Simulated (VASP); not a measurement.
Level of theory: revPBE GGA, VASP's PBE PAW potentials (set 64) (plane waves; VASP).

VASP ran on this input.

INCAR:
```
! general
SYSTEM =Dy
PREC   =Accurate
ENCUT  =520   ! plane-wave cut-off (eV)
LREAL  =.FALSE.   ! projection in real space or not
LASPH  =.TRUE.
ICHARG =11   ! fixed density

! electronic loop
EDIFF  =1E-7   ! SCF stop (eV)
NELM   =100
ALGO   =Normal   ! blocked Davidson
LMAXMIX=6   ! l cut-off of mixed one-centre charges

! smearing
ISMEAR =0   ! Gaussian
SIGMA  =0.05   ! width (eV)

! functional
GGA    =RE   ! revPBE

! output
LWAVE  =.FALSE.
LCHARG =.FALSE.
LORBIT =11
```

**POSCAR**
```
Dy
1
    1.8346360865    -3.1776827024    -0.0000000000
    1.8346360865     3.1776827024     0.0000000000
    0.0000000000    -0.0000000000     5.6557179002
Dy
2
Direct
  0.3333330000   0.6666670000   0.2500000000
  0.6666670000   0.3333330000   0.7500000000
```

**KPOINTS**
```
k-points along high-symmetry lines
10
Line-mode
Reciprocal
  0.000000   0.000000   0.000000 ! GAMMA
  0.000000   0.500000   0.000000 ! M

  0.000000   0.500000   0.000000 ! M
 -0.333333   0.666667   0.000000 ! K

 -0.333333   0.666667   0.000000 ! K
  0.000000   0.000000   0.000000 ! GAMMA

  0.000000   0.000000   0.000000 ! GAMMA
  0.000000   0.000000   0.500000 ! A

  0.000000   0.000000   0.500000 ! A
  0.000000   0.500000   0.500000 ! L

  0.000000   0.500000   0.500000 ! L
 -0.333333   0.666667   0.500000 ! H

 -0.333333   0.666667   0.500000 ! H
  0.000000   0.000000   0.500000 ! A

  0.000000   0.500000   0.500000 ! L
  0.000000   0.500000   0.000000 ! M

 -0.333333   0.666667   0.500000 ! H
 -0.333333   0.666667   0.000000 ! K
```

POTCAR, in this order: Dy_3 (PBE.64 set). Program: vasp_std. Read from the step before: CHGCAR.

Output

### OUTCAR
```
 ion  position               nearest neighbor table
   1  0.333  0.667  0.250-   2 3.53   2 3.53   2 3.53   2 3.53   2 3.53   2 3.53
   2  0.667  0.333  0.750-   1 3.53   1 3.53   1 3.53   1 3.53   1 3.53   1 3.53
  LATTYP: Found a hexagonal cell.
 ALAT       =     3.6692719887
 C/A-ratio  =     1.5413733072
 Subroutine PRICEL returns:
 Original cell was already a primitive cell.
 Subroutine GETGRP returns: Found 24 space group operations
The static configuration has the point symmetry D_3d.
 The point group associated with its full space group is D_6h.
The dynamic configuration has the point symmetry D_3d.
 Subroutine INISYM returns: Found 24 space group operations
   k-points           NKPTS =     90   k-points in BZ     NKDIM =     90   number of bands    NBANDS=     13
   number of dos      NEDOS =    301   number of ions     NIONS =      2
   total plane-waves  NPLWV =  32928
   dimension x,y,z NGX =    28 NGY =   28 NGZ =   42
   dimension x,y,z NGXF=    56 NGYF=   56 NGZF=   84
   ions per type =               2
   PREC   = accura    normal or accurate (medium, high low for compatibility)
   ISTART =      0    job   : 0-new  1-cont  2-samecut
   ICHARG =     11    charge: 1-file 2-atom 10-const
   ISPIN  =      1    spin polarized calculation?
   LNONCOLLINEAR =      F non collinear calculations
   LSORBIT =      F    spin-orbit coupling
...
```

File OSZICAR:
```
       N       E                     dE             d eps       ncg     rms          rms(c)
DAV:   1     0.505736579433E+02    0.50574E+02   -0.88142E+03  2340   0.124E+03
DAV:   2    -0.512142817364E+01   -0.55695E+02   -0.54638E+02  2370   0.312E+02
DAV:   3    -0.865346429286E+01   -0.35320E+01   -0.32311E+01  3315   0.413E+01
DAV:   4    -0.878614361599E+01   -0.13268E+00   -0.12746E+00  3038   0.846E+00
DAV:   5    -0.879200522275E+01   -0.58616E-02   -0.58437E-02  3335   0.114E+00
DAV:   6    -0.879211640497E+01   -0.11118E-03   -0.11117E-03  3278   0.144E-01
DAV:   7    -0.879211816424E+01   -0.17593E-05   -0.17594E-05  3361   0.173E-02
DAV:   8    -0.879211820345E+01   -0.39214E-07   -0.39062E-07  2970   0.230E-03
   1 F= -.87921182E+01 E0= -.87895885E+01  d E =-.505939E-02
```

File OUTCAR:
```
 val. band max:        3.0213402270   @ k =   0.0000   0.3889   0.0000

 cond. band min:       3.1016930586   @ k =   0.0000   0.5000   0.5000



 k-point     1 :       0.0000    0.0000    0.0000
  band No.  band energies     occupation
      1     -20.7203      2.00000
      2     -20.2258      2.00000
      3     -20.2258      2.00000
      4     -20.1215      2.00000
      5     -20.1215      2.00000
      6     -20.0687      2.00000
      7      -2.0211      2.00000
      8       0.9556      2.00000
      9       4.2079      0.00000
     10       4.7798      0.00000
     11       4.7798      0.00000
     12       5.2794      0.00000
     13       5.4835      0.00000

 k-point     2 :       0.0000    0.0556    0.0000
  band No.  band energies     occupation
      1     -20.7145      2.00000
      2     -20.2368      2.00000
      3     -20.2297      2.00000
      4     -20.1334      2.00000
      5     -20.1228      2.00000
      6     -20.0717      2.00000
      7      -1.9516      2.00000
      8       1.0225      2.00000
      9       4.1226      0.00000
     10       4.5846      0.00000
     11       4.8455      0.00000
     12       5.4070      0.00000
     13       5.4358      0.00000

 k-point     3 :       0.0000    0.1111    0.0000
  band No.  band energies     occupation
      1     -20.6974      2.00000
      2     -20.2688      2.00000
      3     -20.2410      2.00000
      4     -20.1673      2.00000
      5     -20.1267      2.00000
      6     -20.0808      2.00000
      7      -1.7469      2.00000
      8       1.2146      2.00000
      9       3.8876      0.00000
     10       4.2198      0.00000
     11       5.0414      0.00000
     12       5.1773      0.00000
     13       5.5443      0.00000

 k-point     4 :       0.0000    0.1667    0.0000
  band No.  band energies     occupation
      1     -20.6701      2.00000
      2     -20.3179      2.00000
      3     -20.2578      2.00000
      4     -20.2182      2.00000
...
```

The 4f electrons are frozen in the core of the lanthanide potential, so 4f levels and their magnetism are missing. Dy is a metal: band 10 is partly filled along the path, and the printed "val. band max" and "cond. band min" don't bound a real gap. The density is held fixed in this step, so its total energy and stress have no physical meaning.

The compound is Dy in the hcp structure. It was relaxed first.
